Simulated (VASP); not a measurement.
A convergence study with VASP on Ba (bcc): a few settings are varied, all else stays as given below, so the limit is that of these other settings. The cell's lengths are 1 % over those of the tabulated start, so it is off equilibrium.

```xyz
1
Lattice="-2.5351 2.5351 2.5351 2.5351 -2.5351 2.5351 2.5351 2.5351 -2.5351" Properties=species:S:1:pos:R:3 pbc="T T T"
Ba     0.0000     0.0000     0.0000
```

Calculation: PBE GGA, VASP's PBE PAW potentials (set 64) (plane waves; VASP). The last row used: 900 eV cut-off, 8×8×8 Γ-centred mesh, first-order Methfessel-Paxton smearing of 0.10 eV, potentials Ba_sv.

Unless said otherwise, spin-orbit coupling is left out, though it shifts the bands of the heavy elements here. Energies of different potentials or hybrids have different zeros.

| setting | E (eV/atom) | plane waves |
|---|---|---|
| ENCUT = 300 | -1.9109 | 784 |
| ENCUT = 400 | -1.9107 | 1205 |
| ENCUT = 520 | -1.9107 | 1779 |
| ENCUT = 700 | -1.9109 | 2761 |
| ENCUT = 900 | ? | 4028 |

What belongs in the gaps?

- ENCUT = 900, E (eV/atom): -1.9108

Left out are rungs that failed or repeat a setting and relaxations that didn't move; long series are thinned to 24 rows.

The compound is Ba in the bcc structure. The cell was not relaxed at this level.
